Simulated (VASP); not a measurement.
VASP ran on this input.

File POSCAR:
```
Zr2SN2
1
    3.6266385143     0.0000000000     0.0000000000
   -1.8133192572     3.1407606645     0.0000000000
    0.0000000000    -0.0000000000     6.4491868586
Zr S N
2 1 2
Direct
  0.6666670000   0.3333330000   0.2957653907
  0.3333330000   0.6666670000   0.7042346093
  0.0000000000   0.0000000000   0.0000000000
  0.3333330000   0.6666670000   0.3654975784
  0.6666670000   0.3333330000   0.6345024216
```

**INCAR**
```
ENCUT = 500
ISIF = 3
EDIFFG = -0.02   # ionic stop
GGA = PE   # PBE
ALGO = Normal   # blocked Davidson
LWAVE = F
NELM = 100
ISMEAR = 0   # Gaussian
IBRION = 2   # conjugate gradients
LASPH = T   # aspherical one-centre terms
SYSTEM = Zr2SN2
LCHARG = F
EDIFF = 1E-6   # SCF stop (eV)
PREC = Accurate
LMAXMIX = 4
NSW = 60
LREAL = F
SIGMA = 0.05   # width (eV)
```

**KPOINTS**
```
Automatic mesh
0
Gamma
6 6 3
0 0 0
```

POTCAR, in this order: Zr_sv S N (PBE.64 set). Program: vasp_std.

Write an equivalent input for Quantum ESPRESSO's pw.x.

One equivalent input (not run):
```
&CONTROL
  calculation = 'vc-relax'
  pseudo_dir = './pseudo'
  outdir = './out'
  tprnfor = .true.
  tstress = .true.
  nstep = 60
  forc_conv_thr = 0.00078
/
&SYSTEM
  ibrav = 0
  nat = 5
  ntyp = 3
  ecutwfc = 84
  occupations = 'smearing'
  smearing = 'gaussian'
  degauss = 0.003675
  input_dft = 'pbe'
/
&ELECTRONS
  conv_thr = 7.3e-08
  electron_maxstep = 100
/
&IONS
/
&CELL
/
ATOMIC_SPECIES
  Zr 91.224 Zr.upf
  S 32.060 S.upf
  N 14.007 N.upf
CELL_PARAMETERS angstrom
     3.6266385    0.0000000    0.0000000
    -1.8133193    3.1407607    0.0000000
     0.0000000   -0.0000000    6.4491869
ATOMIC_POSITIONS crystal
  Zr   0.6666670  0.3333330  0.2957654
  Zr   0.3333330  0.6666670  0.7042346
  S    0.0000000  0.0000000  0.0000000
  N    0.3333330  0.6666670  0.3654976
  N    0.6666670  0.3333330  0.6345024
K_POINTS automatic
  6 6 3 0 0 0
```
What does not carry over: the potentials are each code's own (VASP's PAW set, PseudoDojo norm-conserving files in pw.x), so ENCUT and ecutwfc are chosen apart and not converted; conv_thr bounds pw.x's estimated SCF error, while EDIFF bounds the energy change between steps; forc_conv_thr acts on force components and is met together with etot_conv_thr.

The structure comes from a computed database's Zr2SN2 entry (P-3m1); how it stands against other phases isn't given here. This run relaxes it. Symmetry was kept, so distortions that lower it aren't found. The start is the result of an earlier pass.
